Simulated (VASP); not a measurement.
All values below come from PBE GGA, VASP's PBE PAW potentials (set 64) (plane waves; VASP 6.6.1).

A VASP calculation is set up with these files.

File KPOINTS:
```
Automatic
0
gamma
 7 7 7
0 0 0
```

File POSCAR:
```
Li2O
1
    0.0000000000     2.3233710000     2.3506730000
    2.3453890000     0.0000000000     2.3506730000
    2.3453890000     2.3233710000     0.0000000000
Li O
2 1
Direct
  0.2500000000   0.2500000000   0.2500000000
  0.7500000000   0.7500000000   0.7500000000
 -0.0073980000   0.0073980000   0.0073980000
```

**INCAR**
```
EDIFF = 1E-6   ! SCF stop (eV)
PREC = Accurate
ISIF = 2   ! forces and stress, cell fixed
ENCUT = 520   ! plane-wave cut-off (eV)
SYSTEM = Li2O
ISMEAR = 0   ! Gaussian
NELM = 100
SIGMA = 0.05   ! width (eV)
LWAVE = .FALSE.
LASPH = .TRUE.   ! aspherical one-centre terms
GGA = PE   ! PBE
ALGO = Normal
LCHARG = .FALSE.
LREAL = .FALSE.
```

POTCAR, in this order: Li_sv O (PBE.64 set). Program: vasp_std.

What will the output report for the number of irreducible k-points (NKPTS), number of bands (NBANDS), largest plane-wave count, number of space-group operations, FFT grid (NGX, NGY, NGZ)?

```yaml
number of irreducible k-points (NKPTS): 64
number of bands (NBANDS): 10
largest_plane_wave_count: 709
number_of_space_group_operations: 4
FFT grid (NGX, NGY, NGZ): 28 × 28 × 28
```

The compound is Li2O in the antifluorite structure. The cell was not relaxed at this level, atoms are displaced from their ideal sites.
